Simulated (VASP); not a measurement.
Level of theory: optB86b-vdW, VASP's PBE PAW potentials (set 64) (plane waves; VASP).

VASP input:

POSCAR:
```
Ag2O
4.749880
  0.9999999696   0.0000000000   0.0000000000
  0.0000000000   0.9999999696   0.0000000000
  0.0000000000   0.0000000000   0.9999999696
Ag O
4 2
Cart
  0.7499999772   0.2499999924   0.7499999772
  0.2499999924   0.7499999772   0.7499999772
  0.7499999772   0.7499999772   0.2499999924
  0.2499999924   0.2499999924   0.2499999924
  0.0000000000   0.0000000000   0.0000000000
  0.4999999848   0.4999999848   0.4999999848
```

### INCAR
```
ICHARG  =  11
PARAM1  =  0.1234
GGA  =  MK
PARAM2  =  1.0
LASPH  =  .TRUE.
AGGAC  =  0.0
LCHARG  =  .FALSE.
LMAXMIX  =  4   ! l cut-off of mixed one-centre charges
SIGMA  =  0.05   ! width (eV)
ISMEAR  =  0   ! Gaussian
ALGO  =  Normal   ! blocked Davidson
SYSTEM  =  Ag2O
EDIFF  =  1E-7
LWAVE  =  .FALSE.
ENCUT  =  520   ! plane-wave cut-off (eV)
LREAL  =  .FALSE.
LUSE_VDW  =  .TRUE.
NELM  =  100   ! most electronic steps
LORBIT  =  11
PREC  =  Accurate
```

### KPOINTS
```
k-points along high-symmetry lines
15
Line-mode
Reciprocal
  0.000000   0.000000   0.000000 ! GAMMA
  0.000000   0.500000   0.000000 ! X

  0.000000   0.500000   0.000000 ! X
  0.500000   0.500000   0.000000 ! M

  0.500000   0.500000   0.000000 ! M
  0.000000   0.000000   0.000000 ! GAMMA

  0.000000   0.000000   0.000000 ! GAMMA
  0.500000   0.500000   0.500000 ! R

  0.500000   0.500000   0.500000 ! R
  0.000000   0.500000   0.000000 ! X

  0.500000   0.500000   0.500000 ! R
  0.500000   0.500000   0.000000 ! M
```

POTCAR, in this order: Ag O (PBE.64 set). Program: vasp_std. Read from the step before: CHGCAR.

Task: What will the output report for the number of k-points on the path (NKPTS), largest plane-wave count, number of space-group operations, FFT grid (NGX, NGY, NGZ)?

Result: 
```
Quantity                                      Result
--------------------------------------  ------------
number of k-points on the path (NKPTS)            90
largest plane-wave count                        2926
number of space-group operations                  48
FFT grid (NGX, NGY, NGZ)                36 × 36 × 36
```

The compound is Ag2O in the cuprite structure. It was relaxed first.
